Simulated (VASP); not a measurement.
Level of theory: PBE GGA, VASP's PBE PAW potentials (set 64) (plane waves; VASP).

The input files of a VASP run:

INCAR:
```
# general
SYSTEM   =  BP
PREC     =  Normal
ENCUT    =  500
LREAL    =  F
LASPH    =  T
NBANDS   =  609

# electronic loop
EDIFF    =  1E-8
NELM     =  1
ALGO     =  Exact

# smearing
ISMEAR   =  0
SIGMA    =  0.01

# functional
GGA      =  PE

# output
LWAVE    =  T
LCHARG   =  F

# other
LOPTICS  =  T
```

### KPOINTS
```
Automatic mesh
0
Gamma
4 4 4
0 0 0
```

**POSCAR**
```
BP
1
    0.0000000000     2.2700000000     2.2700000000
    2.2700000000     0.0000000000     2.2700000000
    2.2700000000     2.2700000000     0.0000000000
B P
1 1
Direct
  0.0000000000   0.0000000000   0.0000000000
  0.2500000000   0.2500000000   0.2500000000
```

POTCAR, in this order: B_GW P_GW (PBE.64 set). Program: vasp_std. Read from the step before: WAVECAR.

### Question
What will the output report for the number of irreducible k-points (NKPTS), number of space-group operations, FFT grid (NGX, NGY, NGZ)?

### Answer

```
Quantity                                      Result
--------------------------------------  ------------
number of irreducible k-points (NKPTS)             8
number of space-group operations                  24
FFT grid (NGX, NGY, NGZ)                18 × 18 × 18
```

The compound is BP in the zinc blende structure. The cell was not relaxed at this level.
